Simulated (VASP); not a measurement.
# AlAg (P1) in VASP: notebook

The runs below take AlAg through single point, with PBE.

Everything below comes from runs of VASP 6.6.1. Logs are shortened: lines on timing, memory, paths and dates and some standing lists are left out, and cuts for length are marked.

## 1. The cell of the first run

The typed cell holds 8 atoms: a = 5.020 Å, b = 2.955 Å, c = 8.965 Å, α = 89.97°, β = 78.60°, γ = 90.32°.

## 2. Single point, PBE

INCAR

```
SYSTEM = AlAg
PREC     = Accurate       ! precision mode
ENCUT    = 400            ! plane-wave cutoff, eV
EDIFF    = 1E-6           ! SCF threshold, eV
ISMEAR   = -1             ! smearing method
SIGMA    = 0.05           ! smearing width, eV
LREAL    = .FALSE.        ! projectors in reciprocal space
LASPH    = .TRUE.         ! aspherical terms in the spheres
NELM     = 120            ! most SCF steps
ALGO     = Normal         ! electronic algorithm
ISIF     = 2              ! what is computed and relaxed
LWAVE    = .FALSE.        ! write WAVECAR
LCHARG   = .FALSE.        ! write CHGCAR
GGA      = PE             ! functional
NBANDS   = 38             ! bands
GGA_COMPAT= .FALSE.
```

KPOINTS

```
Automatic mesh
0
G
  3 5 2
  0 0 0
```

POSCAR

```
AlAg
1.0
    4.3543400000      2.4975910000      0.0283450000
   -1.4845290000      2.5548900000      0.0022500000
    1.4907410000      0.8630430000      8.7983530000
Al Ag
4 4
Direct
    0.1810375321      0.5563036664      0.1342976132
    0.6875567276      1.1612356073      0.1284087402
    0.3902917874      0.0041278366      0.8782187861
    0.9122798401      0.4452734031      0.8702643055
    0.1250225440      1.0054202343      0.6272986592
    0.6295100745      0.4949916894      0.6409541429
    0.3690724323      0.5173406278      0.3492996502
    0.8794854406      0.0810542000      0.3792957174
```

Potentials or basis: VASP PAW PBE potentials, release 64 (Al, Ag).

Launch:

```sh
cat potpaw_PBE.64/Al/POTCAR potpaw_PBE.64/Ag/POTCAR > POTCAR
mpirun -np 1 vasp_std > vasp.out
```

OUTCAR:

```text
SYSTEM = AlAg
   PREC = Accurate
   ENCUT = 400
   EDIFF = 1E-6
   ISMEAR = -1
   LREAL = .FALSE.
   LASPH = .TRUE.
   NELM = 120
   ISIF = 2
   GGA = PE

 ion  position               nearest neighbor table
   1  0.181  0.556  0.134-   7 2.31   3 2.67   2 2.74   8 2.78   2 2.79   3 2.85   8 2.87   4 2.96
                             2 3.07   2 3.09
   2  0.688  0.161  0.128-   4 2.51   7 2.52   8 2.63   1 2.74   1 2.79   3 2.96   7 2.97   1 3.07
                             1 3.09   4 3.18
   3  0.390  0.004  0.878-   6 2.65   1 2.67   6 2.69   4 2.75   5 2.83   1 2.85   4 2.91   4 2.92
                             2 2.96   4 3.09
   4  0.912  0.445  0.870-   2 2.51   5 2.58   6 2.72   3 2.75   5 2.77   3 2.91   3 2.92   1 2.96
                             3 3.09   2 3.18
   5  0.125  0.005  0.627-   4 2.58   8 2.76   4 2.77   3 2.83   6 2.87   6 2.88   6 2.93   7 2.93
                             7 2.96   6 2.98
   6  0.630  0.495  0.641-   3 2.65   3 2.69   4 2.72   8 2.73   5 2.87   5 2.88   5 2.93   5 2.98
                             8 2.98   7 3.15
   7  0.369  0.517  0.349-   1 2.31   2 2.52   8 2.73   8 2.93   5 2.93   8 2.94   5 2.96   2 2.97
                             8 3.10   6 3.15
   8  0.879  0.081  0.379-   2 2.63   6 2.73   7 2.73   5 2.76   1 2.78   1 2.87   7 2.93   7 2.94
                             6 2.98   7 3.10

  LATTYP: Found a triclinic cell.
 ALAT       =     9.3693642643
 B/A-ratio  =     0.9568831926
 C/A-ratio  =     0.3153763991
 COS(alpha) =     0.0004427054
 COS(beta)  =     0.0034219565
 COS(gamma) =     0.8509770830

  Lattice vectors:

 A1 = (  -2.8635990000,  -1.6345480000,   8.7700080000)
 A2 = (   1.4907410000,   0.8630430000,   8.7983530000)
 A3 = (  -1.4845290000,   2.5548900000,   0.0022500000)

Analysis of symmetry for initial positions (statically):
=====================================================================
 Subroutine PRICEL returns:
 Original cell was already a primitive cell.

 Routine SETGRP: Setting up the symmetry group for a
 triclinic supercell.

 Subroutine GETGRP returns: Found  1 space group operations
 (whereof  1 operations were pure point group operations)
 out of a pool of  2 trial point group operations.

The static configuration has the point symmetry C_1 .

Analysis of symmetry for dynamics (positions and initial velocities):
=====================================================================
 Subroutine PRICEL returns:
 Original cell was already a primitive cell.

 Routine SETGRP: Setting up the symmetry group for a
 triclinic supercell.

 Subroutine GETGRP returns: Found  1 space group operations
 (whereof  1 operations were pure point group operations)
 out of a pool of  2 trial point group operations.

The dynamic configuration has the point symmetry C_1 .

 Subroutine INISYM returns: Found  1 space group operations
 (whereof  1 operations are pure point group operations),
 and found     1 'primitive' translations

----------------------------------------------------------------------------------------

                                     Primitive cell

  volume of cell :     130.3582

  direct lattice vectors                    reciprocal lattice vectors
     4.354340000  2.497591000  0.028345000     0.172424063  0.100222074 -0.039045442
    -1.484529000  2.554890000  0.002250000    -0.168383978  0.293566338 -0.000266354
     1.490741000  0.863043000  8.798353000    -0.000512425 -0.000397952  0.113783494

  length of vectors
     5.019864647  2.954876364  8.965387190     0.203221721  0.338429357  0.113785343

  position of ions in fractional coordinates (direct lattice)
     0.181037532  0.556303666  0.134297613
     0.687556728  0.161235607  0.128408740
     0.390291787  0.004127837  0.878218786
     0.912279840  0.445273403  0.870264306
     0.125022544  0.005420234  0.627298659
     0.629510074  0.494991689  0.640954143
     0.369072432  0.517340628  0.349299650
     0.879485441  0.081054200  0.379295717

  ion indices of the primitive-cell ions
   primitive index   ion index
                 1           1
                 2           2
                 3           3
                 4           4
                 5           5
                 6           6
                 7           7
                 8           8

----------------------------------------------------------------------------------------

 KPOINTS: Automatic mesh

Automatic generation of k-mesh.
 Grid dimensions read from file:
 generate k-points for:    3    5    2

 Generating k-lattice:

  Cartesian coordinates                     Fractional coordinates (reciprocal lattice)
     0.057474688  0.033407358 -0.013015147     0.333333333  0.000000000 -0.000000000
    -0.033676796  0.058713268 -0.000053271    -0.000000000  0.200000000 -0.000000000
    -0.000256213 -0.000198976  0.056891747    -0.000000000  0.000000000  0.500000000

  Length of vectors
     0.067740574  0.067685871  0.056892672

  Shift w.r.t. Gamma in fractional coordinates (k-lattice)
     0.000000000  0.000000000  0.000000000

 Subroutine IBZKPT returns following result:
 ===========================================

 Found     16 irreducible k-points:

 Following reciprocal coordinates:
            Coordinates               Weight
  0.000000  0.000000  0.000000      1.000000
  0.333333 -0.000000 -0.000000      2.000000
 -0.000000  0.200000 -0.000000      2.000000
  0.333333  0.200000  0.000000      2.000000
 -0.333333  0.200000 -0.000000      2.000000
 -0.000000  0.400000 -0.000000      2.000000
[... 8 lines left out ...]
  0.333333  0.400000  0.500000      2.000000
 -0.333333  0.400000  0.500000      2.000000
   k-points           NKPTS =     16   k-points in BZ     NKDIM =     16   number of bands    NBANDS=     38
   number of dos      NEDOS =    301   number of ions     NIONS =      8
   total plane-waves  NPLWV =  43200
   dimension x,y,z NGX =    36 NGY =   20 NGZ =   60
   dimension x,y,z NGXF=    72 NGYF=   40 NGZF=  120
   ions per type =               4   4
   NGX,Y,Z   is equivalent  to a cutoff of  11.92, 11.25, 11.13 a.u.
   NGXF,Y,Z  is equivalent  to a cutoff of  23.84, 22.50, 22.25 a.u.
 SYSTEM =  AlAg
   PREC   = accura    normal or accurate (medium, high low for compatibility)
   ISTART =      0    job   : 0-new  1-cont  2-samecut
   ICHARG =      2    charge: 1-file 2-atom 10-const
   ISPIN  =      1    spin polarized calculation?
   LNONCOLLINEAR =      F non collinear calculations
   LSORBIT =      F    spin-orbit coupling
   LASPH  =      T    aspherical Exc in radial PAW
   ENCUT  =  400.0 eV  29.40 Ry    5.42 a.u.   8.19  4.82 14.62*2*pi/ulx,y,z
   NELM   =    120;   NELMIN=  2; NELMDL= -5     # of ELM steps
   EDIFF  = 0.1E-05   stopping-criterion for ELM
   LREAL  =      F    real-space projection
   EDIFFG = 0.1E-04   stopping-criterion for IOM
   NSW    =      0    number of steps for IOM
   IBRION =     -1    ionic relax: 0-MD 1-quasi-New 2-CG
   NFREE  =      0    steps in history (QN), initial steepest desc. (CG)
   ISIF   =      2    stress and relaxation
   ISYM   =      2    0-nonsym 1-usesym 2-fastsym
   POTIM  = 0.5000    time-step for ionic-motion
   TEBEG  =    0.0;   TEEND  =   0.0 temperature during run
   PSTRESS=    0.0 pullay stress
   NELECT =      56.0000    total number of electrons
   NUPDOWN=      -1.0000    fix difference up-down
   EMIN   =  10.00;   EMAX   =-10.00  energy-range for DOS
   EFERMI =   0.00;   METHOD = LEGACY
   ISMEAR =    -1;   SIGMA  =   0.05  broadening in eV -4-tet -1-fermi 0-gaus
   EFERMI_NEDOS =   21; number of points for ismear=-14 and -15
   IALGO  =     38    algorithm
   IMIX   =      4    mixing-type and parameters
     AMIX     =   0.40;   BMIX     =  1.00
     AMIX_MAG =   1.60;   BMIX_MAG =  1.00
  volume/ion in A,a.u.               =      16.29       109.96
  Fermi-wavevector in a.u.,A,eV,Ry     =   1.235259  2.334301 20.760659  1.525865
  Thomas-Fermi vector in A             =   2.369916
   LORBIT       =      0    0 simple, 1 ext, 2 COOP (PROOUT), +10 PAW based schemes
   GGA     = PE    functional components
   LHFCALC =     F    Hartree Fock is set to
   AEXX    =    0.0000 exact exchange contribution
   IVDW    =     0    specifies the selected vdW correction
   LEPSILON=     F    determine dielectric tensor
   LRPA    =     F    only Hartree local field effects (RPA)
 non-spin polarized calculation
  energy-cutoff  :      400.00
  volume of cell :      130.36
 maximum number of plane-waves:      2382
 NGX is ok and might be reduce to    36
   NGX = 17   NGY =  9   NGZ = 29

 number of electron      56.0000004 magnetization

 Free energy of the ion-electron system (eV)
  ---------------------------------------------------
  ext. energy  EPLUGINS =         0.00000000
  ---------------------------------------------------
  free energy    TOTEN  =       -25.31614269 eV

  energy without entropy =      -25.29564397  energy(sigma->0) =      -25.30589333

 E-fermi :   8.8621     XC(G=0): -11.3511

 val. band max:        8.7958637597   @ k =  -0.3333   0.4000   0.0000
 cond. band min:       8.8856507342   @ k =   0.3333   0.2000   0.5000
 fundamental gap:      0.0897869745
 Fermi energy:         8.8620997153

 k-point     1 :       0.0000    0.0000    0.0000
  band No.  band energies     occupation
      1      -1.7734      2.00000
      2       0.4286      2.00000
      3       1.5197      2.00000
      4       1.8304      2.00000
      5       2.0348      2.00000
      6       2.1267      2.00000
[... 30 lines left out ...]
     37      16.9454      0.00000
     38      17.1898      0.00000

 k-point     2 :       0.3333   -0.0000   -0.0000
  band No.  band energies     occupation
      1      -1.1289      2.00000
      2       0.6717      2.00000
      3       0.8845      2.00000
      4       1.6926      2.00000
      5       2.1806      2.00000
      6       2.3229      2.00000
[... 30 lines left out ...]
     37      16.2168      0.00000
     38      16.5785      0.00000

 k-point     3 :      -0.0000    0.2000   -0.0000
  band No.  band energies     occupation
      1      -1.1137      2.00000
      2       0.9601      2.00000
      3       2.0786      2.00000
      4       2.1935      2.00000
      5       2.3899      2.00000
      6       2.4611      2.00000
[... 30 lines left out ...]
     37      14.4952      0.00000
     38      14.7707      0.00000

 k-point     4 :       0.3333    0.2000    0.0000
  band No.  band energies     occupation
      1      -0.4898      2.00000
      2       1.1696      2.00000
      3       1.3931      2.00000
      4       2.0618      2.00000
      5       2.3900      2.00000
      6       2.5442      2.00000
[... 30 lines left out ...]
     37      14.8425      0.00000
     38      15.2874      0.00000
[... 375 lines left out ...]
      4       2.4644      2.00000
      5       2.5953      2.00000
      6       2.6439      2.00000
[... 30 lines left out ...]
     37      13.0119      0.00000
     38      13.4798      0.00000

 k-point    15 :       0.3333    0.4000    0.5000
  band No.  band energies     occupation
      1       1.2409      2.00000
      2       1.8997      2.00000
      3       1.9880      2.00000
      4       2.1330      2.00000
      5       2.2288      2.00000
      6       2.3090      2.00000
[... 30 lines left out ...]
     37      14.1807      0.00000
     38      14.3502      0.00000

 k-point    16 :      -0.3333    0.4000    0.5000
  band No.  band energies     occupation
      1       1.1563      2.00000
      2       2.0085      2.00000
      3       2.0634      2.00000
      4       2.1741      2.00000
      5       2.2197      2.00000
      6       2.3126      2.00000
[... 30 lines left out ...]
     37      14.1444      0.00000
     38      14.3350      0.00000

------------------------ aborting loop because EDIFF is reached ----------------------------------------

  FORCE on cell =-STRESS in cart. coord.  units (eV):
  Direction    XX          YY          ZZ          XY          YZ          ZX
  --------------------------------------------------------------------------------------
  -------------------------------------------------------------------------------------
  Total        5.4003167      2.8254739     11.0694957      1.4509937     -0.2209267      0.4427869
  in kB       66.3730257     34.7267142    136.0505245     17.8335548     -2.7153177      5.4421078
  external PRESSURE =      79.0500881 kB  Pullay stress =       0.0000000 kB

 VOLUME and BASIS-vectors are now :
 -----------------------------------------------------------------------------
  energy-cutoff  :      400.00
  volume of cell :      130.36
      direct lattice vectors                 reciprocal lattice vectors
     4.354340000  2.497591000  0.028345000     0.172424063  0.100222074 -0.039045442
    -1.484529000  2.554890000  0.002250000    -0.168383978  0.293566338 -0.000266354
     1.490741000  0.863043000  8.798353000    -0.000512425 -0.000397952  0.113783494

 POSITION                                       TOTAL-FORCE (eV/Angst)
 -----------------------------------------------------------------------------------
      0.16265      1.98936      1.18798        -1.177428     -0.465305     -1.183647
      2.94592      2.24000      1.14964         0.248842     -0.905594      0.230500
      3.00253      1.74328      7.73795         0.282713      0.161312     -0.243998
      4.60869      4.16720      7.68375        -0.460336      0.570308     -0.449810
      1.47148      0.86749      5.52275         0.628237      0.075784      0.068943
      2.96177      3.39008      5.65830        -0.447744      0.124399      0.033634
      1.35977      2.54500      3.08489         1.054421      1.128066      2.006819
      4.27468      2.73103      3.36229        -0.128706     -0.688970     -0.462440
 -----------------------------------------------------------------------------------
    total drift:                                0.000194      0.000040      0.000278

  FREE ENERGIE OF THE ION-ELECTRON SYSTEM (eV)
  ---------------------------------------------------
  free  energy   TOTEN  =       -25.3161426938 eV

  energy  without entropy=      -25.2956439734  energy(sigma->0) =      -25.30589333
```

Run time: 25 s. Hardware: 1 thread of Intel Xeon 8481C, shared host; peak memory 0.21 GiB.

Results:

```
Free energy            : -25.3161 eV
Pressure               : 7.9 GPa
Largest force          : 2.532 eV/Å
Band gap on the k mesh : zero (bands 28 and 29 overlap by 1.40 eV)
```

Forces on the atoms (eV/Å):
```
Al  -1.177 -0.465 -1.184
Al   0.249 -0.906  0.231
Al   0.283  0.161 -0.244
Al  -0.460  0.570 -0.450
Ag   0.628  0.076  0.069
Ag  -0.448  0.124  0.034
Ag   1.054  1.128  2.007
Ag  -0.129 -0.689 -0.462
```

Stress tensor (GPa, compression positive):
```
 6.64  1.78  0.54
 1.78  3.47 -0.27
 0.54 -0.27 13.61
```

Caveat: the k points lie up to 0.43 Å⁻¹ apart, too coarse for converged energies and pressures of a metal; forces of over 1 eV/Å act on the atoms, so gaps and moduli don't describe the material at rest.

(Part 1 of 2 ends here.)

The gap in the log of VASP goes by the Fermi energy; the results here count the filled bands.